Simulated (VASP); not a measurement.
Here is the system:

```
CELL_PARAMETERS angstrom
      1.96213    -3.43002     0.00000
      1.96213     3.43002     0.00000
      0.00000     0.00000     5.08870
ATOMIC_POSITIONS crystal
  Ni 0.00000 0.00000 0.50000
  Ni 0.00000 0.00000 0.00000
  Sb 0.33333 0.66667 0.25000
  Sb 0.68975 0.35642 0.75000
```

Computed with PBE GGA, VASP's PBE PAW potentials (set 64) (plane waves; VASP 6.6.1). Settings: 400 eV cut-off, 8×8×6 Γ-centred mesh, first-order Methfessel-Paxton smearing of 0.10 eV, potentials Ni Sb.

Unless said otherwise, spin-orbit coupling is left out, though it shifts the bands of the heavy elements here.

**Question.** Predict the energy per atom (σ→0), pressure, largest force, band gap (on the k-mesh) with the smallest direct gap where there is one.

**Answer.** 
| Property | Value |
|---|---|
| band gap (on the k-mesh) | none (metal, semimetal or under 0.01 eV) |
| energy per atom (σ→0) | -5.064 eV/atom |
| pressure | 3.77 GPa |
| largest force | 0.709 eV/Å |

The compound is NiSb in the NiAs type structure. The cell was not relaxed at this level, atoms are displaced from their ideal sites. The run is not spin-polarised, so no magnetic state was tried.
